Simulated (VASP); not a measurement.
Given:

```
EuS
1.0
    0.00000     2.98500     2.98500
    2.98500     0.00000     2.98500
    2.98500     2.98500     0.00000
Eu S
1 1
Direct
  0.00000   0.00000   0.00000
  0.50000   0.50000   0.50000
```

Calculation: MS2 meta-GGA, VASP's PBE PAW potentials (set 64) (plane waves; VASP 6.6.1). Run with 520 eV cut-off, 7×7×7 Γ-centred mesh, Gaussian smearing of 0.050 eV, potentials Eu_2 S.

The 4f electrons are frozen in the core of the lanthanide potential, so 4f levels, which can set the real gap, and their magnetism are missing. Energy and stress use the plane-wave basis of the starting cell.

**Question.** The ions, cell shape and volume are relaxed. Which structure does the run end with?

**Answer.** 
```
EuS
1.0
    0.00000     2.90550     2.90550
    2.90550     0.00000     2.90550
    2.90550     2.90550     0.00000
Eu S
1 1
Direct
  0.00000   0.00000   0.00000
  0.50000   0.50000   0.50000
```
Space group Fm-3m (225), at a tolerance of 0.03 Å.

**Question.** How do energy and volume change from the first to the last step?

**Answer.** The energy (σ→0) changes by -29.0 meV/atom and the volume by -7.8 %, in 4 ionic steps.

The compound is EuS in the rock salt structure. This run relaxes it. Symmetry was kept, so distortions that lower it aren't found.
